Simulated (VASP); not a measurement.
# LaBi (P6_3/mmc) in VASP: notebook

One crystal, LaBi, is run at these levels: PBEsol; tasks: single point.

All numbers are computed with VASP 6.6.1; they aren't measurements. Logs are shortened: lines on timing, memory, paths and dates and some standing lists are left out, and cuts for length are marked.

## (1) Starting point

Symmetry: P6_3/mmc, No. 194, hexagonal system. Conventional cell: a = 4.655 Å, b = 4.655 Å, c = 8.140 Å, α = 90.00°, β = 90.00°, γ = 120.00°. La (site symmetry -3m) is surrounded by 6 Bi at 3.37 Å. Around Bi (site symmetry -6m2) lie 6 La at 3.37 Å.

The cell was built by a generator and needn't be a form met in nature.

## (2) Single point, PBEsol

INCAR reads:

```
PREC = Accurate
ENCUT = 520
EDIFF = 1E-7
ISMEAR = -1
SIGMA = 0.02
LREAL = False
LASPH = True
NELM = 100
ALGO = Normal
ISIF = 2
LWAVE = False
LCHARG = True
GGA = PS
LELF = True
LVHAR = True
NBANDS = 34
```

KPOINTS reads:

```
Automatic mesh
0
Gamma
  6 6 2
```

POSCAR reads:

```
LaBi
1.0
    4.6545493818      0.0000000000      0.0000000000
   -2.3272746909      4.0309580078      0.0000000000
    0.0000000000      0.0000000000      8.1404882729
La Bi
2 2
Direct
    0.0000000000      0.0000000000      0.0000000000
    0.0000000000      0.0000000000      0.5000000000
    0.3333333333      0.6666666667      0.2500000000
    0.6666666667      0.3333333333      0.7500000000
```

Potentials or basis: VASP PAW PBE potentials, release 64 (La, Bi_d).

Started as:

```
$ cat potpaw_PBE.64/La/POTCAR potpaw_PBE.64/Bi_d/POTCAR > POTCAR
$ mpirun -np 1 vasp_std > vasp.out
```

OUTCAR:

```text
PREC = Accurate
   ENCUT = 520
   EDIFF = 1E-7
   ISMEAR = -1
   LREAL = False
   LASPH = True
   NELM = 100
   ISIF = 2
   GGA = PS

 ion  position               nearest neighbor table
   1  0.000  0.000  0.000-   3 3.37   4 3.37   3 3.37   4 3.37   4 3.37   3 3.37
   2  0.000  0.000  0.500-   3 3.37   4 3.37   3 3.37   4 3.37   4 3.37   3 3.37
   3  0.333  0.667  0.250-   1 3.37   2 3.37   1 3.37   2 3.37   1 3.37   2 3.37
   4  0.667  0.333  0.750-   1 3.37   2 3.37   1 3.37   2 3.37   1 3.37   2 3.37

  LATTYP: Found a hexagonal cell.
 ALAT       =     4.6545493818
 C/A-ratio  =     1.7489315517

  Lattice vectors:

 A1 = (   4.6545493818,   0.0000000000,   0.0000000000)
 A2 = (  -2.3272746909,   4.0309580078,   0.0000000000)
 A3 = (   0.0000000000,   0.0000000000,   8.1404882729)

Analysis of symmetry for initial positions (statically):
=====================================================================
 Subroutine PRICEL returns:
 Original cell was already a primitive cell.

 Routine SETGRP: Setting up the symmetry group for a
 hexagonal supercell.

 Subroutine GETGRP returns: Found 24 space group operations
 (whereof 12 operations were pure point group operations)
 out of a pool of 24 trial point group operations.

The static configuration has the point symmetry D_3d.
 The point group associated with its full space group is D_6h.

Analysis of symmetry for dynamics (positions and initial velocities):
=====================================================================
 Subroutine PRICEL returns:
 Original cell was already a primitive cell.

 Routine SETGRP: Setting up the symmetry group for a
 hexagonal supercell.

 Subroutine GETGRP returns: Found 24 space group operations
 (whereof 12 operations were pure point group operations)
 out of a pool of 24 trial point group operations.

The dynamic configuration has the point symmetry D_3d.
 The point group associated with its full space group is D_6h.

 Subroutine INISYM returns: Found 24 space group operations
 (whereof 12 operations are pure point group operations),
 and found     1 'primitive' translations

----------------------------------------------------------------------------------------

                                     Primitive cell

  volume of cell :     152.7342

  direct lattice vectors                    reciprocal lattice vectors
     4.654549382  0.000000000  0.000000000     0.214843569  0.124039992  0.000000000
    -2.327274691  4.030958008  0.000000000     0.000000000  0.248079984  0.000000000
     0.000000000  0.000000000  8.140488273     0.000000000  0.000000000  0.122842754

  length of vectors
     4.654549382  4.654549382  8.140488273     0.248079984  0.248079984  0.122842754

  position of ions in fractional coordinates (direct lattice)
     0.000000000  0.000000000  0.000000000
     0.000000000  0.000000000  0.500000000
     0.333333333  0.666666667  0.250000000
     0.666666667  0.333333333  0.750000000

  ion indices of the primitive-cell ions
   primitive index   ion index
                 1           1
                 2           2
                 3           3
                 4           4

----------------------------------------------------------------------------------------

 KPOINTS: Automatic mesh

Automatic generation of k-mesh.
 Grid dimensions read from file:
 generate k-points for:    6    6    2

 Generating k-lattice:

  Cartesian coordinates                     Fractional coordinates (reciprocal lattice)
     0.035807261  0.020673332  0.000000000     0.166666667  0.000000000  0.000000000
     0.000000000  0.041346664  0.000000000     0.000000000  0.166666667  0.000000000
     0.000000000  0.000000000  0.061421377     0.000000000  0.000000000  0.500000000

  Length of vectors
     0.041346664  0.041346664  0.061421377

  Shift w.r.t. Gamma in fractional coordinates (k-lattice)
     0.000000000  0.000000000  0.000000000

 Subroutine IBZKPT returns following result:
 ===========================================

 Found     14 irreducible k-points:

 Following reciprocal coordinates:
            Coordinates               Weight
  0.000000  0.000000  0.000000      1.000000
  0.166667  0.000000  0.000000      6.000000
  0.333333  0.000000  0.000000      6.000000
  0.500000  0.000000  0.000000      3.000000
  0.166667  0.166667  0.000000      6.000000
  0.333333  0.166667  0.000000     12.000000
  0.333333  0.333333  0.000000      2.000000
  0.000000  0.000000  0.500000      1.000000
  0.166667  0.000000  0.500000      6.000000
  0.333333  0.000000  0.500000      6.000000
  0.500000  0.000000  0.500000      3.000000
  0.166667  0.166667  0.500000      6.000000
  0.333333  0.166667  0.500000     12.000000
  0.333333  0.333333  0.500000      2.000000
   k-points           NKPTS =     14   k-points in BZ     NKDIM =     14   number of bands    NBANDS=     34
   number of dos      NEDOS =    301   number of ions     NIONS =      4
   total plane-waves  NPLWV =  82944
   dimension x,y,z NGX =    36 NGY =   36 NGZ =   64
   dimension x,y,z NGXF=    72 NGYF=   72 NGZF=  128
   ions per type =               2   2
   NGX,Y,Z   is equivalent  to a cutoff of  12.86, 12.86, 13.07 a.u.
   NGXF,Y,Z  is equivalent  to a cutoff of  25.72, 25.72, 26.14 a.u.
 SYSTEM =  unknown system
   PREC   = accura    normal or accurate (medium, high low for compatibility)
   ISTART =      0    job   : 0-new  1-cont  2-samecut
   ICHARG =      2    charge: 1-file 2-atom 10-const
   ISPIN  =      1    spin polarized calculation?
   LNONCOLLINEAR =      F non collinear calculations
   LSORBIT =      F    spin-orbit coupling
   LASPH  =      T    aspherical Exc in radial PAW
   ENCUT  =  520.0 eV  38.22 Ry    6.18 a.u.   8.65  8.65 15.14*2*pi/ulx,y,z
   NELM   =    100;   NELMIN=  2; NELMDL= -5     # of ELM steps
   EDIFF  = 0.1E-06   stopping-criterion for ELM
   LREAL  =      F    real-space projection
   EDIFFG = 0.1E-05   stopping-criterion for IOM
   NSW    =      0    number of steps for IOM
   IBRION =     -1    ionic relax: 0-MD 1-quasi-New 2-CG
   NFREE  =      0    steps in history (QN), initial steepest desc. (CG)
   ISIF   =      2    stress and relaxation
   ISYM   =      2    0-nonsym 1-usesym 2-fastsym
   POTIM  = 0.5000    time-step for ionic-motion
   TEBEG  =    0.0;   TEEND  =   0.0 temperature during run
   PSTRESS=    0.0 pullay stress
   NELECT =      52.0000    total number of electrons
   NUPDOWN=      -1.0000    fix difference up-down
   EMIN   =  10.00;   EMAX   =-10.00  energy-range for DOS
   EFERMI =   0.00;   METHOD = LEGACY
   ISMEAR =    -1;   SIGMA  =   0.02  broadening in eV -4-tet -1-fermi 0-gaus
   EFERMI_NEDOS =   21; number of points for ismear=-14 and -15
   IALGO  =     38    algorithm
   IMIX   =      4    mixing-type and parameters
     AMIX     =   0.40;   BMIX     =  1.00
     AMIX_MAG =   1.60;   BMIX_MAG =  1.00
  volume/ion in A,a.u.               =      38.18       257.68
  Fermi-wavevector in a.u.,A,eV,Ry     =   1.143134  2.160210 17.779487  1.306755
  Thomas-Fermi vector in A             =   2.279830
   LORBIT       =      0    0 simple, 1 ext, 2 COOP (PROOUT), +10 PAW based schemes
   GGA     = PS    functional components
   LHFCALC =     F    Hartree Fock is set to
   AEXX    =    0.0000 exact exchange contribution
   IVDW    =     0    specifies the selected vdW correction
   LEPSILON=     F    determine dielectric tensor
   LRPA    =     F    only Hartree local field effects (RPA)
 non-spin polarized calculation
  energy-cutoff  :      520.00
  volume of cell :      152.73
 maximum number of plane-waves:      4129
 NGX is ok and might be reduce to    36
   NGX = 17   NGY = 17   NGZ = 31

 number of electron      52.0000004 magnetization

 Free energy of the ion-electron system (eV)
  ---------------------------------------------------
  ext. energy  EPLUGINS =         0.00000000
  ---------------------------------------------------
  free energy    TOTEN  =       -22.88632642 eV

  energy without entropy =      -22.88419091  energy(sigma->0) =      -22.88525867

 E-fermi :   6.0900     XC(G=0):  -9.3625

 val. band max:        6.0534252330   @ k =   0.1667   0.0000   0.0000
 cond. band min:       6.1613659060   @ k =   0.0000   0.0000   0.0000
 fundamental gap:      0.1079406730
 Fermi energy:         6.0899819038

 k-point     1 :       0.0000    0.0000    0.0000
  band No.  band energies     occupation
      1     -26.8329      2.00000
      2     -26.8066      2.00000
      3     -15.4163      2.00000
      4     -15.4163      2.00000
      5     -15.4132      2.00000
      6     -15.4132      2.00000
[... 26 lines left out ...]
     33       7.8386      0.00000
     34       7.8834      0.00000

 k-point     2 :       0.1667    0.0000    0.0000
  band No.  band energies     occupation
      1     -26.8305      2.00000
      2     -26.8047      2.00000
      3     -15.4196      2.00000
      4     -15.4183      2.00000
      5     -15.4118      2.00000
      6     -15.4114      2.00000
[... 26 lines left out ...]
     33       7.8574      0.00000
     34       7.9357      0.00000

 k-point     3 :       0.3333    0.0000    0.0000
  band No.  band energies     occupation
      1     -26.8257      2.00000
      2     -26.8009      2.00000
      3     -15.4240      2.00000
      4     -15.4217      2.00000
      5     -15.4102      2.00000
      6     -15.4096      2.00000
[... 26 lines left out ...]
     33       7.9062      0.00000
     34       7.9541      0.00000
[... 334 lines left out ...]
 k-point    13 :       0.3333    0.1667    0.5000
  band No.  band energies     occupation
      1     -26.8111      2.00000
      2     -26.8111      2.00000
      3     -15.4199      2.00000
      4     -15.4199      2.00000
      5     -15.4158      2.00000
      6     -15.4158      2.00000
[... 26 lines left out ...]
     33       7.9684      0.00000
     34       7.9820      0.00000

 k-point    14 :       0.3333    0.3333    0.5000
  band No.  band energies     occupation
      1     -26.8101      2.00000
      2     -26.8101      2.00000
      3     -15.4213      2.00000
      4     -15.4213      2.00000
      5     -15.4155      2.00000
      6     -15.4155      2.00000
[... 26 lines left out ...]
     33       7.9608      0.00000
     34       7.9841      0.00000

------------------------ aborting loop because EDIFF is reached ----------------------------------------

  FORCE on cell =-STRESS in cart. coord.  units (eV):
  Direction    XX          YY          ZZ          XY          YZ          ZX
  --------------------------------------------------------------------------------------
  -------------------------------------------------------------------------------------
  Total       -1.9766918     -1.9766918     -2.0183475      0.0000000      0.0000000      0.0000000
  in kB      -20.7354364    -20.7354364    -21.1724028      0.0000000      0.0000000      0.0000000
  external PRESSURE =     -20.8810919 kB  Pullay stress =       0.0000000 kB

 VOLUME and BASIS-vectors are now :
 -----------------------------------------------------------------------------
  energy-cutoff  :      520.00
  volume of cell :      152.73
      direct lattice vectors                 reciprocal lattice vectors
     4.654549382  0.000000000  0.000000000     0.214843569  0.124039992  0.000000000
    -2.327274691  4.030958008  0.000000000     0.000000000  0.248079984  0.000000000
     0.000000000  0.000000000  8.140488273     0.000000000  0.000000000  0.122842754

 POSITION                                       TOTAL-FORCE (eV/Angst)
 -----------------------------------------------------------------------------------
      0.00000      0.00000      0.00000        -0.000000     -0.000000      0.000000
      0.00000      0.00000      4.07024        -0.000000     -0.000000      0.000000
     -0.00000      2.68731      2.03512        -0.000000      0.000000     -0.000000
      2.32727      1.34365      6.10537         0.000000      0.000000      0.000000
 -----------------------------------------------------------------------------------
    total drift:                               -0.000000      0.000000     -0.000000

  FREE ENERGIE OF THE ION-ELECTRON SYSTEM (eV)
  ---------------------------------------------------
  free  energy   TOTEN  =       -22.8863264190 eV

  energy  without entropy=      -22.8841909144  energy(sigma->0) =      -22.88525867
```

Run time: 2 min. Hardware: 1 thread of Intel Xeon Platinum 8259CL at 2.50GHz (Skylake/Cascade Lake), shared host; peak memory 0.3 GiB.

Results:

```
Free energy            : -22.8863 eV
Pressure               : -2.1 GPa
Band gap on the k mesh : none (metal or under the smearing width)
```

Caveat: the k mesh is coarse (spacing up to 0.39 Å⁻¹), so the values aren't converged; the PAW data sets were made with another functional, which shifts forces and pressure a little; spin-orbit coupling is left out, which moves the levels of the heavy elements.

[end of part 1 of 2]
